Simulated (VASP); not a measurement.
All values below come from PBE GGA, VASP's PBE PAW potentials (set 64) (plane waves; VASP 6.6.1).

A VASP calculation is set up with these files.

File KPOINTS:
```
Regular mesh
0
G
8 8 8
0 0 0
```

POSCAR:
```
Rb
1
   -2.8432990536     2.8362085323     2.8432990536
    2.8291180110    -2.8362085323     2.8291180110
    2.8432990536     2.8362085323    -2.8432990536
Rb
1
Direct
  0.0000000000   0.0000000000   0.0000000000
```

INCAR:
```
SYSTEM = Rb
PREC = Accurate; ENCUT = 480; LREAL = F
LASPH = T
EDIFF = 1E-7; NELM = 100; ALGO = Normal
LMAXMIX = 4
ISMEAR = 1; SIGMA = 0.1
GGA = PE
ISIF = 2
LWAVE = F; LCHARG = F
```

POTCAR, in this order: Rb_sv (PBE.64 set). Program: vasp_std.

What VASP printed:

File OSZICAR:
```
       N       E                     dE             d eps       ncg     rms          rms(c)
DAV:   1     0.451949424216E+02    0.45195E+02   -0.32044E+03  1520   0.767E+02
DAV:   2     0.154886714570E+01   -0.43646E+02   -0.43239E+02  1640   0.139E+02
DAV:   3    -0.863249870122E+00   -0.24121E+01   -0.24088E+01  2032   0.375E+01
DAV:   4    -0.927261495239E+00   -0.64012E-01   -0.63900E-01  2456   0.514E+00
DAV:   5    -0.927906946350E+00   -0.64545E-03   -0.64532E-03  2376   0.389E-01    0.122E+00
DAV:   6    -0.928484842761E+00   -0.57790E-03   -0.17714E-03  2512   0.289E-01    0.734E-01
DAV:   7    -0.929407571207E+00   -0.92273E-03   -0.33328E-03  2000   0.396E-01    0.450E-02
DAV:   8    -0.929521625309E+00   -0.11405E-03   -0.12428E-04  2264   0.108E-01    0.156E-02
DAV:   9    -0.929529743687E+00   -0.81184E-05   -0.66608E-06  2576   0.226E-02    0.440E-03
DAV:  10    -0.929529313267E+00    0.43042E-06   -0.27762E-06  2368   0.107E-02    0.926E-04
DAV:  11    -0.929529346763E+00   -0.33496E-07   -0.57066E-08  1896   0.200E-03
   1 F= -.92952935E+00 E0= -.92904741E+00  d E =-.144582E-02
```

File OUTCAR:
```
------------------------ aborting loop because EDIFF is reached ----------------------------------------
  FORCE on cell =-STRESS in cart. coord.  units (eV):
  Direction    XX          YY          ZZ          XY          YZ          ZX
  --------------------------------------------------------------------------------------
  Total        0.0008668      0.0007015      0.0008668     -0.0000000      0.0000000      0.0007542
  in kB        0.0152183      0.0123153      0.0152183     -0.0000000      0.0000000      0.0132404
  external PRESSURE =       0.0142506 kB  Pullay stress =       0.0000000 kB
  volume of cell :       91.26
      direct lattice vectors                 reciprocal lattice vectors
    -2.843299054  2.836208532  2.843299054     0.000440732  0.176291692  0.176292793
     2.829118011 -2.836208532  2.829118011     0.176733525  0.000000000  0.176733525
     2.843299054  2.836208532 -2.843299054     0.176292793  0.176291692  0.000440732
 POSITION                                       TOTAL-FORCE (eV/Angst)
 -----------------------------------------------------------------------------------
      0.00000      0.00000      0.00000         0.000000      0.000000     -0.000000
 -----------------------------------------------------------------------------------
    total drift:                               -0.000000      0.000000      0.000000
  FREE ENERGIE OF THE ION-ELECTRON SYSTEM (eV)
  ---------------------------------------------------
  free  energy   TOTEN  =        -0.9295293468 eV

  energy  without entropy=       -0.9280835309  energy(sigma->0) =       -0.92904741
```
(Selected blocks of OUTCAR.)

### OUTCAR
```
 val. band max:       -0.0082857829   @ k =   0.2500   0.2500   0.0000

 cond. band min:       0.0763125800   @ k =   0.5000   0.0000   0.3750


 Fermi energy:         0.0427376351

 k-point     1 :       0.0000    0.0000    0.0000
  band No.  band energies     occupation
      1     -28.8981      2.00000
      2     -12.9411      2.00000
      3     -12.9407      2.00000
      4     -12.9405      2.00000
      5      -1.9626      2.00000
      6       3.6703      0.00000
      7       3.6810      0.00000
      8       3.6927      0.00000

 k-point     2 :       0.1250    0.0000   -0.0000
  band No.  band energies     occupation
      1     -28.8975      2.00000
      2     -12.9549      2.00000
      3     -12.9454      2.00000
      4     -12.9407      2.00000
      5      -1.7795      2.00000
      6       3.3620      0.00000
      7       3.4425      0.00000
      8       3.8501      0.00000

 k-point     3 :       0.2500    0.0000   -0.0000
  band No.  band energies     occupation
      1     -28.8961      2.00000
      2     -12.9887      2.00000
      3     -12.9567      2.00000
      4     -12.9407      2.00000
      5      -1.2561      2.00000
      6       2.4684      0.00000
      7       3.0184      0.00000
      8       4.3435      0.00000

 k-point     4 :       0.3750    0.0000   -0.0000
  band No.  band energies     occupation
      1     -28.8946      2.00000
      2     -13.0218      2.00000
      3     -12.9678      2.00000
      4     -12.9407      2.00000
      5      -0.4737      2.00000
      6       1.5244     -0.00000
      7       2.7022      0.00000
      8       4.4119      0.00000

 k-point     5 :       0.5000    0.0000   -0.0000
  band No.  band energies     occupation
      1     -28.8940      2.00000
      2     -13.0353      2.00000
      3     -12.9724      2.00000
      4     -12.9407      2.00000
      5       0.2455     -0.01461
      6       0.7831     -0.00000
      7       2.5899      0.00000
...
```

The compound is Rb in the bcc structure. This cell was strained or had an atom moved on purpose.
